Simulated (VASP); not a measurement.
Tl2Ga2Se4I (a cell with a defect): single point with PBE

The system is Tl2Ga2Se4I (a cell with a defect).

```
CELL_PARAMETERS angstrom
0.21749 0.18602 6.58535
4.43596 -4.48502 3.31243
3.96080 4.22735 -3.03948
ATOMIC_POSITIONS crystal
Tl 0.26708 0.99181 0.03208
Tl 0.73406 0.01377 0.01142
Ga 0.78904 0.45112 0.47916
Ga 0.21019 0.50511 0.50274
Se 0.71085 0.46309 0.83015
Se 0.17653 0.23042 0.55270
Se 0.35933 0.42115 0.10278
Se 0.82610 0.81774 0.52646
I 0.27556 0.83218 0.41744
```

The cell was built by a generator and needn't be a form met in nature.

- Program: VASP 6.6.1
- Task: single point
- Functional: PBE
- Potentials or basis: VASP PAW PBE potentials, release 64 (Tl_d, Ga_d, Se, I)
- Cutoff: 520 eV
- k mesh: 3 × 3 × 3
- Occupations: fermi-dirac, width 0.05 eV
- Spin: no spin polarisation

- Pressure: 6.3 GPa
- Largest force: 4.090 eV/Å
- Band gap on the k mesh: none (metal or under the smearing width)

Forces on the atoms (eV/Å):
```
Tl  -0.486 -0.747  0.336
Tl  -0.471 -0.052  0.201
Ga   1.463 -1.978 -3.267
Ga   1.773 -1.760  2.863
Se  -0.740 -0.415 -0.449
Se  -0.600  2.492  0.986
Se   1.321  0.966  0.268
Se  -1.030  0.631 -0.154
I   -1.229  0.863 -0.783
```

Stress tensor (GPa, compression positive):
```
 4.61 -5.25 -0.51
-5.25  6.12 -1.14
-0.51 -1.14  8.23
```

Levels at points of the mesh, in eV from the Fermi level:
| k point | band 38 | band 39 | band 40 | band 41 | band 42 | band 43 | band 44 | band 45 |
| --- | --- | --- | --- | --- | --- | --- | --- | --- |
| (0.00, 0.00, 0.00) | -1.72 | -0.99 | -0.63 | -0.22 | 0.02 | 1.11 | 1.31 | 1.55 |

Run time: 2.1 min on 1 thread of Intel(R) Xeon(R) 6975P-C (Granite Rapids), on a shared host, peak memory 0.46 GiB.

Caveat: the k mesh is coarse (spacing up to 0.39 Å⁻¹), so the values aren't converged; an odd number of electrons without spin polarisation forces a metal; a magnetic or distorted state may lie lower. The run has no spin-orbit coupling, so splittings on I, Tl are missing.
